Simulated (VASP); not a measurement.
Given:

```
Mg
1.0
    1.60500    -2.77994     0.00000
    1.60500     2.77994     0.00000
    0.00000     0.00000     5.21000
Mg
2
Direct
  0.33333   0.66667   0.25000
  0.66667   0.33333   0.75000
```

Method: vdW-DF-cx, VASP's PBE PAW potentials (set 64) (plane waves; VASP). Numerical set-up: 520 eV cut-off, 12×12×7 Γ-centred mesh, first-order Methfessel-Paxton smearing of 0.10 eV, potentials Mg.

Problem. The ions, cell shape and volume are relaxed. What does this cell relax into?

Solution. 
```
Mg
1.0
    1.60408    -2.77834     0.00000
    1.60408     2.77834     0.00000
    0.00000     0.00000     5.11320
Mg
2
Direct
  0.33333   0.66667   0.25000
  0.66667   0.33333   0.75000
```
Space group P6_3/mmc (194), at a tolerance of 0.03 Å.

Problem. How do energy and volume change from the first to the last step?

Solution. The energy (σ→0) changes by -2.2 meV/atom and the volume by -2.0 %, in 6 ionic steps.

The compound is Mg in the hcp structure. This run relaxes it. Symmetry was kept, so distortions that lower it aren't found.
